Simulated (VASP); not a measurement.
# C20N (a cell with a defect) in VASP: a series of runs

Aim: see how the results for C20N (a cell with a defect) move with the level of theory and the settings. Levels: HSE06, PBE0, B3LYP. Tasks: single point.

Program: VASP 6.6.1. These are calculated values, not measurements. Logs are shortened: lines on timing, memory, paths and dates and some standing lists are left out, and cuts for length are marked.

**1. The cell of the first run**

The cell holds a defect, 63 atoms: a = 7.108 Å, b = 7.108 Å, c = 7.108 Å, α = 90.00°, β = 90.00°, γ = 90.00°.

**2. Single point, HSE06, collinear spin**

File POSCAR:

```
C20N
1.0
    7.1076060000      0.0000000000      0.0000000000
    0.0000000000      7.1076060000      0.0000000000
    0.0000000000      0.0000000000      7.1076060000
C N
60 3
Direct
    0.0004435040     -0.0010165509     -0.0003238876
    0.0028368952      0.2497059556      0.2503855493
    0.2511386543      0.0013717454      0.2503927130
    0.2511646437      0.2496926768      0.0020639845
    0.1263020053      0.1248459789      0.1255297332
    0.1290907950      0.3770552347      0.3777391242
    0.3784914289      0.1276133543      0.3777477542
    0.3785078583      0.3770445250      0.1283182276
    0.0007130826     -0.0007697338      0.4996630848
   -0.0007899240      0.2488046757      0.7493689068
    0.2503104693     -0.0022421342      0.7493504239
    0.2527814553      0.2513264937      0.5056269266
    0.1247870343      0.1233079083      0.6250668292
    0.1243430412      0.3741634016      0.8763420052
    0.3756510817      0.1228970460      0.8763301706
    0.0006956120      0.4989534397     -0.0000678542
   -0.0008000614      0.7486478460      0.2495200017
    0.2527893760      0.5049237080      0.2520046347
    0.2502705204      0.7486666212     -0.0015590215
    0.1247695673      0.6243642978      0.1240096915
    0.1243456291      0.8756235569      0.3748635122
    0.3756116992      0.8756470079      0.1235765188
    0.0005417428      0.4991069773      0.4998145509
    0.0017208723      0.7483026502      0.7489796082
    0.2514848977      0.4936765937      0.7491536422
    0.2515241590      0.7484687247      0.4943736123
    0.1283497413      0.6215441654      0.6222210501
    0.1256170312      0.8735690116      0.8742365239
    0.3763076793      0.6221201186      0.8731274152
    0.3763381238      0.8724323089      0.6228181473
    0.5004147986     -0.0007694769     -0.0000727589
    0.5063777202      0.2513110856      0.2520261086
    0.7501327491     -0.0022416522      0.2495135411
    0.7501059243      0.2488255592     -0.0015594131
    0.6258206018      0.1233126946      0.1240113330
    0.8771299451      0.1228804521      0.3748599528
    0.8770879811      0.3741659561      0.1235781228
    0.5005800530     -0.0009244859      0.4998055200
    0.4951664383      0.2500531062      0.7491532007
    0.7497447155      0.0002305603      0.7489822514
    0.7499430274      0.2500273498      0.4943729216
    0.6230168571      0.1268780892      0.6222276880
    0.6235908543      0.3748863878      0.8731282289
    0.8749995998      0.1241337208      0.8742474878
    0.8739130160      0.3748517004      0.6228210900
    0.5005626729      0.4991159306     -0.0002378154
    0.4951533665      0.7484756939      0.2507192711
    0.7499088894      0.4936812658      0.2507264705
    0.7497587978      0.7482879506      0.0009282661
    0.6229913762      0.6215464629      0.1275649332
    0.6235914339      0.8724437088      0.3755460141
    0.8738876323      0.6221028788      0.3755559803
    0.8750122508      0.8735410595      0.1248414269
    0.5009754149      0.7471660958      0.7478806373
    0.7486617591      0.4995133261      0.7478673426
    0.7486461217      0.7471852264      0.5001951290
    0.6379051034      0.6364400063      0.6371262071
    0.6247771777      0.8751770974      0.8758814016
    0.8766710637      0.6233342634      0.8758717637
    0.8766444102      0.8751809899      0.6240156806
    0.3657451035      0.3642888766      0.6368600386
    0.3657621056      0.6361558450      0.3649750102
    0.6376476617      0.3642652072      0.3649561966
```

File INCAR.step1:

```
ALGO = Normal
EDIFF = 1E-5
ENCUT = 520
GGA = PE
ISIF = 2
ISMEAR = -1
ISPIN = 2
LASPH = True
LCHARG = False
LORBIT = 11
LREAL = Auto
LUSENCCL = False
LWAVE = True
MAGMOM = 0.01 0 0 0 0.01 0.01 0.01 0.01 0.01 0 0 0 0.01 0.02 0.02 0.01 0 0 0 0.01 0.02 0.02 0 0 0 0 0.01 0.01 0.01 0.01 0.01 0 0 0 0.01 0.02 0.02 0 0 0 0 0.01 0.01 0.01 0.01 0 0 0 0 0.01 0.01 0.01 0.01 0.01 0.01 0.01 0.01 0.01 0.01 0.01 0.09 0.09 0.09
NBANDS = 168
NELM = 150
NUPDOWN = 1.0
PREC = Accurate
SIGMA = 0.01
```

File INCAR.step2:

```
ALGO = Normal
EDIFF = 1E-6
ENCUT = 520
GGA = PE
HFSCREEN = 0.2079
ISIF = 2
ISMEAR = -1
ISPIN = 2
ISTART = 1
LASPH = True
LCHARG = False
LHFCALC = True
LORBIT = 11
LREAL = Auto
LUSENCCL = False
LWAVE = False
MAGMOM = 0.01 0 0 0 0.01 0.01 0.01 0.01 0.01 0 0 0 0.01 0.02 0.02 0.01 0 0 0 0.01 0.02 0.02 0 0 0 0 0.01 0.01 0.01 0.01 0.01 0 0 0 0.01 0.02 0.02 0 0 0 0 0.01 0.01 0.01 0.01 0 0 0 0 0.01 0.01 0.01 0.01 0.01 0.01 0.01 0.01 0.01 0.01 0.01 0.09 0.09 0.09
NBANDS = 168
NELM = 150
NUPDOWN = 1.0
PREC = Accurate
PRECFOCK = Fast
SIGMA = 0.01
```

File KPOINTS:

```
k-points
0
Gamma
  1 1 1
```

Potentials or basis: VASP PAW PBE potentials, release 64 (C, N).

Started as:

```
cat potpaw_PBE.64/C/POTCAR potpaw_PBE.64/N/POTCAR > POTCAR
cp INCAR.step1 INCAR
mpirun -np 1 vasp_gam > vasp.out
cp INCAR.step2 INCAR
mpirun -np 1 vasp_gam > vasp.out
```

OUTCAR:

```text
EDIFF = 1E-6
   ENCUT = 520
   GGA = PE
   HFSCREEN = 0.2079
   ISIF = 2
   ISMEAR = -1
   ISPIN = 2
   ISTART = 1
   LASPH = True
   LHFCALC = True
   LORBIT = 11
   LREAL = Auto
   NELM = 150
   NUPDOWN = 1.0
   PREC = Accurate
   PRECFOCK = Fast

 ion  position               nearest neighbor table
   1  0.000  0.999  1.000-  44 1.54  28 1.54  53 1.54   5 1.55
   2  0.003  0.250  0.250-   5 1.53  36 1.55  37 1.55   6 1.56
   3  0.251  0.001  0.250-   5 1.53  21 1.55  22 1.55   7 1.56
   4  0.251  0.250  0.002-   5 1.53  14 1.55  15 1.55   8 1.56
   5  0.126  0.125  0.126-   3 1.53   4 1.53   2 1.53   1 1.55
   6  0.129  0.377  0.378-  23 1.53  18 1.55  12 1.55   2 1.56
[... 48 lines left out ...]
  55  0.749  0.500  0.748-  57 1.48  43 1.54  45 1.54  59 1.56
  56  0.749  0.747  0.500-  57 1.48  51 1.54  52 1.54  60 1.56
  57  0.638  0.636  0.637-  54 1.48  56 1.48  55 1.48
  58  0.625  0.875  0.876-  31 1.53  49 1.55  40 1.55  54 1.56
  59  0.877  0.623  0.876-  16 1.53  24 1.55  49 1.55  55 1.56
  60  0.877  0.875  0.624-   9 1.53  40 1.55  24 1.55  56 1.56
  61  0.366  0.364  0.637-  25 1.46  39 1.46  12 1.47
  62  0.366  0.636  0.365-  26 1.46  47 1.46  18 1.47
  63  0.638  0.364  0.365-  48 1.46  41 1.46  32 1.47

  LATTYP: Found a simple cubic cell.
 ALAT       =     7.1076060000

  Lattice vectors:

 A1 = (   7.1076060000,   0.0000000000,   0.0000000000)
 A2 = (   0.0000000000,   7.1076060000,   0.0000000000)
 A3 = (   0.0000000000,   0.0000000000,   7.1076060000)

Analysis of symmetry for initial positions (statically):
=====================================================================
 Subroutine PRICEL returns:
 Original cell was already a primitive cell.

 Routine SETGRP: Setting up the symmetry group for a
 simple cubic supercell.

 Subroutine GETGRP returns: Found  1 space group operations
 (whereof  1 operations were pure point group operations)
 out of a pool of 48 trial point group operations.

The static configuration has the point symmetry C_1 .

Analysis of symmetry for dynamics (positions and initial velocities):
=====================================================================
 Subroutine PRICEL returns:
 Original cell was already a primitive cell.

 Routine SETGRP: Setting up the symmetry group for a
 simple cubic supercell.

 Subroutine GETGRP returns: Found  1 space group operations
 (whereof  1 operations were pure point group operations)
 out of a pool of 48 trial point group operations.

The dynamic configuration has the point symmetry C_1 .

Analysis of structural, dynamic, and magnetic symmetry:
=====================================================================
 Subroutine PRICEL returns:
 Original cell was already a primitive cell.

 Routine SETGRP: Setting up the symmetry group for a
 simple cubic supercell.

 Subroutine GETGRP returns: Found  1 space group operations
 (whereof  1 operations were pure point group operations)
 out of a pool of 48 trial point group operations.

The overall configuration has the point symmetry C_1 .

 Subroutine INISYM returns: Found  1 space group operations
 (whereof  1 operations are pure point group operations),
 and found     1 'primitive' translations

----------------------------------------------------------------------------------------

                                     Primitive cell

  volume of cell :     359.0625

  direct lattice vectors                    reciprocal lattice vectors
     7.107606000  0.000000000  0.000000000     0.140694349  0.000000000  0.000000000
     0.000000000  7.107606000  0.000000000     0.000000000  0.140694349  0.000000000
     0.000000000  0.000000000  7.107606000     0.000000000  0.000000000  0.140694349

  length of vectors
     7.107606000  7.107606000  7.107606000     0.140694349  0.140694349  0.140694349

[... 193 lines left out ...]
   ISMEAR =    -1;   SIGMA  =   0.01  broadening in eV -4-tet -1-fermi 0-gaus
   EFERMI_NEDOS =   21; number of points for ismear=-14 and -15
   IALGO  =     38    algorithm
   IMIX   =      1    mixing-type and parameters
     AMIX     =   0.40;   BMIX     =  1.00
     AMIX_MAG =   1.60;   BMIX_MAG =  1.00
  volume/ion in A,a.u.               =       5.70        38.46
  Fermi-wavevector in a.u.,A,eV,Ry     =   1.460601  2.760135 29.026054  2.133355
  Thomas-Fermi vector in A             =   2.577031
   LORBIT       =     11    0 simple, 1 ext, 2 COOP (PROOUT), +10 PAW based schemes
   GGA     = PE    functional components
   LHFCALC =     T    Hartree Fock is set to
   PRECFOCK=fast      Normal, Fast or Accurate (Low or Medium for compatibility)
   ENCUT4O =  -1.0   cutoff for four orbital integrals eV
   NKREDX  =     1    reduce k-point grid by
   NKREDY  =     1    reduce k-point grid by
   NKREDZ  =     1    reduce k-point grid by
   AEXX    =    0.2500 exact exchange contribution
   HFSCREEN=    0.2079 screening length (either q_TF or 0.3 A-1)
   HFSCREENC=   0.2079 screening length for correlation (either q_TF or 0.3 A-1)
   ENCUTFOCK=  -1.0 apply spherical cutoff to Coloumb kernel
   IVDW    =     0    specifies the selected vdW correction
   LEPSILON=     F    determine dielectric tensor
   LRPA    =     F    only Hartree local field effects (RPA)
 spin polarized calculation
  energy-cutoff  :      520.00
  volume of cell :      359.06
 maximum number of plane-waves:      4886
 NGX is ok and might be reduce to    54
  NGX = 28; NGY = 28; NGZ = 28

 number of electron     255.0000001 magnetization       1.0000000

 Free energy of the ion-electron system (eV)
  ---------------------------------------------------
  ext. energy  EPLUGINS =         0.00000000
  ---------------------------------------------------
  free energy    TOTEN  =      -654.11198046 eV

  energy without entropy =     -654.11198046  energy(sigma->0) =     -654.11198046

 E-fermi :   9.6303     XC(G=0): -10.7786

 val. band max:        9.8748013035   @ k =   0.0000   0.0000   0.0000
 cond. band min:      12.8209383366   @ k =   0.0000   0.0000   0.0000
 fundamental gap:      2.9461370331
 Fermi energy:        10.1493022285

 spin component 1

 k-point     1 :       0.0000    0.0000    0.0000
  band No.  band energies     occupation
      1     -14.9561      1.00000
      2     -13.1763      1.00000
      3     -13.1758      1.00000
      4     -12.6963      1.00000
      5     -12.2572      1.00000
      6     -12.2571      1.00000
[... 131 lines left out ...]
    138      15.1069      0.00000
    139      15.2243      0.00000
 Fermi energy:         9.6302972951

 spin component 2

 k-point     1 :       0.0000    0.0000    0.0000
  band No.  band energies     occupation
      1     -14.9369      1.00000
      2     -13.1596      1.00000
      3     -13.1592      1.00000
      4     -12.6642      1.00000
      5     -12.2456      1.00000
      6     -12.2455      1.00000
[... 131 lines left out ...]
    138      15.1204      0.00000
    139      15.2665      0.00000
 [bands above 139 left out]

------------------------ aborting loop because EDIFF is reached ----------------------------------------

  FORCE on cell =-STRESS in cart. coord.  units (eV):
  Direction    XX          YY          ZZ          XY          YZ          ZX
  --------------------------------------------------------------------------------------
  -------------------------------------------------------------------------------------
  Total       -5.2252067     -5.2158518     -5.2314758     -3.0292935     -3.0492959     -3.0159204
  in kB      -23.3154618    -23.2737193    -23.3434352    -13.5170493    -13.6063024    -13.4573772
  external PRESSURE =     -23.3108721 kB  Pullay stress =       0.0000000 kB

 VOLUME and BASIS-vectors are now :
 -----------------------------------------------------------------------------
  energy-cutoff  :      520.00
  volume of cell :      359.06
      direct lattice vectors                 reciprocal lattice vectors
     7.107606000  0.000000000  0.000000000     0.140694349  0.000000000  0.000000000
     0.000000000  7.107606000  0.000000000     0.000000000  0.140694349  0.000000000
     0.000000000  0.000000000  7.107606000     0.000000000  0.000000000  0.140694349

 POSITION                                       TOTAL-FORCE (eV/Angst)
 -----------------------------------------------------------------------------------
      0.00315      7.10038      7.10530         0.003180      0.019756      0.013949
      0.02016      1.77481      1.77964         0.004661     -0.004865     -0.000034
      1.78499      0.00975      1.77969         0.004276     -0.003387      0.000106
      1.78518      1.77472      0.01467         0.003472     -0.002763     -0.000849
      0.89770      0.88736      0.89222        -0.014217     -0.008063     -0.011124
      0.91753      2.67996      2.68482        -0.005252     -0.013053     -0.009965
[... 55 lines left out ...]
      2.59969      4.52155      2.59410        -0.047748      0.016992     -0.051219
      4.53215      2.58905      2.59396         0.011787     -0.052572     -0.044873
 -----------------------------------------------------------------------------------
    total drift:                               -0.081628      0.106539      0.019330

  FREE ENERGIE OF THE ION-ELECTRON SYSTEM (eV)
  ---------------------------------------------------
  free  energy   TOTEN  =      -654.1119804594 eV

  energy  without entropy=     -654.1119804594  energy(sigma->0) =     -654.11198046

 total charge

# of ion       s       p       d       tot
------------------------------------------
    1        0.827   1.755   0.000   2.582
    2        0.828   1.748   0.000   2.576
    3        0.828   1.748   0.000   2.576
    4        0.828   1.748   0.000   2.576
    5        0.832   1.768   0.000   2.600
    6        0.828   1.751   0.000   2.580
[... 55 lines left out ...]
   62        1.206   2.729   0.000   3.935
   63        1.206   2.729   0.000   3.935
--------------------------------------------------
tot         53.407 113.468   0.000 166.875

 magnetization (x)

# of ion       s       p       d       tot
------------------------------------------
    1       -0.000   0.000   0.000   0.000
    2        0.000   0.000   0.000   0.000
    3        0.000   0.000   0.000   0.000
    4        0.000   0.000   0.000   0.000
    5        0.000   0.001   0.000   0.001
    6        0.000   0.001   0.000   0.001
[... 55 lines left out ...]
   62        0.003   0.020   0.000   0.023
   63        0.003   0.020   0.000   0.023
--------------------------------------------------
tot          0.064   0.577   0.000   0.641
```

Wall time 7.4 min (1 × NVIDIA H100 80GB with 1 thread of AMD EPYC 7R13 (Zen 3), shared host); peak memory 1.4 GiB.

Results:

| Quantity | Value |
| --- | --- |
| Free energy | -654.1120 eV |
| Pressure | -2.3 GPa |
| Largest force | 0.232 eV/Å |
| Net moment | 1.00 μB per cell |
| Site moments | C +0.00, +0.01, -0.00, -0.02, +0.45, +0.04 (each value once); N +0.02 μB |
| Valence electrons inside the program's atomic spheres | C 2.58, 2.60, 2.62, 2.54, 2.61, 2.55, 2.59 (each value once); N 3.94 |

Forces on the atoms (eV/Å):
```
C    0.003  0.020  0.014
C    0.005 -0.005  0.000
C    0.004 -0.003  0.000
C    0.003 -0.003 -0.001
C   -0.014 -0.008 -0.011
C   -0.005 -0.013 -0.010
C   -0.010 -0.002 -0.016
C   -0.013 -0.016 -0.002
C   -0.004  0.009  0.021
C    0.022  0.001  0.018
C    0.002  0.015  0.022
C   -0.035 -0.033  0.035
C   -0.003 -0.002 -0.054
C    0.011  0.002 -0.032
C    0.003  0.012 -0.034
C   -0.005  0.029  0.004
C    0.024  0.022  0.000
C   -0.029  0.037 -0.023
C    0.008  0.019  0.017
C   -0.002 -0.055 -0.005
C    0.010 -0.028  0.004
C    0.009 -0.031  0.005
C    0.016  0.014  0.003
C    0.024  0.017  0.017
C   -0.032  0.004  0.048
C   -0.034  0.040 -0.001
C   -0.011  0.010  0.014
C   -0.005 -0.010 -0.011
C   -0.003 -0.021 -0.021
C   -0.001 -0.025 -0.019
C    0.014  0.012  0.007
C    0.039 -0.032 -0.038
C    0.026  0.013  0.001
C    0.028 -0.002  0.018
C   -0.049 -0.003  0.000
C   -0.040  0.016  0.007
C   -0.033  0.006  0.012
C   -0.004  0.032  0.007
C   -0.008 -0.033  0.040
C    0.022  0.024  0.020
C    0.046 -0.030 -0.008
C    0.011 -0.022  0.011
C   -0.018 -0.009 -0.023
C   -0.010 -0.008 -0.011
C   -0.023 -0.001 -0.018
C   -0.001  0.013  0.028
C   -0.006  0.040 -0.032
C    0.048 -0.005 -0.035
C    0.019  0.016  0.025
C    0.016  0.005 -0.018
C   -0.014 -0.024  0.000
C   -0.015 -0.017 -0.005
C   -0.012 -0.011 -0.007
C   -0.073  0.156  0.154
C    0.151 -0.080  0.156
C    0.156  0.152 -0.075
C    0.039  0.038  0.039
C   -0.038 -0.061 -0.059
C   -0.065 -0.041 -0.061
C   -0.060 -0.054 -0.038
N   -0.048 -0.052  0.015
N   -0.048  0.017 -0.051
N    0.012 -0.053 -0.045
```

Stress tensor (GPa, compression positive):
```
-2.33 -1.35 -1.35
-1.35 -2.33 -1.36
-1.35 -1.36 -2.33
```

Caveat: the k points lie up to 0.88 Å⁻¹ apart, too coarse for converged energies, forces and pressures; the PAW data sets were made with another functional, which shifts forces and pressure a little; the total moment is fixed, so each spin has its own Fermi level and the state may be an excited one.

(Continued in part 2 of 4.)
